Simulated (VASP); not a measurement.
Write the native input for VASP 6.6.1 that does the following.

```
Task                   : single point
Functional             : PBE
Potentials or basis    : VASP PAW PBE potentials, release 64 (Pd, Cm)
Cutoff                 : 520 eV
k mesh                 : 5 × 5 × 5, shifted
Occupations            : fermi-dirac, width 0.1 eV
Spin                   : collinear spin, typed start
Starting moments       : [1.0, -1.0, 1.0, -0.09] μB
Hubbard terms          : Cm f U = 6.0 eV
Dipole correction      : no
Further INCAR settings : ALGO = Normal; EDIFF = 1e-06; NBANDS = 36
```

The structure of CmPd3 lies in POSCAR:

```
CmPd3
1.0
    4.1168909600      0.0000000000      0.0000000000
    0.0000000000      4.1168909600      0.0000000000
    0.0000000000      0.0000000000      4.1168909600
Pd Cm
3 1
Direct
    0.0000000000      0.5000000000      0.5000000000
    0.5000000000      0.0000000000      0.5000000000
    0.5000000000      0.5000000000      0.0000000000
    0.0000000000      0.0000000000      0.0000000000
```

One way to write it, as run:

INCAR

```
SYSTEM = CmPd3
PREC = Accurate
ENCUT = 520
EDIFF = 1E-6
ISMEAR = -1
SIGMA = 0.1
LREAL = .False.
LASPH = .True.
NELM = 150
ALGO = Normal
ISIF = 2
LWAVE = .False.
LCHARG = .False.
ISPIN = 2
MAGMOM = 1 -1 1 -0.09
LORBIT = 11
LMAXMIX = 6
LDAU = .True.
LDAUTYPE = 2
LDAUL = -1 3
LDAUU = 0 6
LDAUJ = 0 0
LDAUPRINT = 1
GGA = PE
NBANDS = 36
```

KPOINTS

```
Automatic mesh
0
Gamma
  5 5 5
  0.5 0.5 0.5
```

Potentials or basis: VASP PAW PBE potentials, release 64 (Pd, Cm).

Launch:

```console
$ cat potpaw_PBE.64/Pd/POTCAR potpaw_PBE.64/Cm/POTCAR > POTCAR
$ mpirun -np 1 vasp_std > vasp.out
```

Results of the run:

```
Pressure                                              : 5.6 GPa
Band gap on the k mesh                                : none (metal or under the smearing width)
Net moment                                            : 1.06 μB per cell
Site moments                                          : Pd +0.01, +0.02; Cm +0.99 μB
Valence electrons inside the program's atomic spheres : Pd 9.48; Cm 16.46
```

Caveat: the magnetic or orbital state may not be the lowest; spin-orbit coupling is left out, which moves the levels of the heavy elements; the U is typed as a test and isn't derived for this compound.

Run time: 4.8 min on 1 thread of Intel(R) Xeon(R) Platinum 8488C (Sapphire Rapids), with other jobs on the host, peak memory 0.26 GiB.
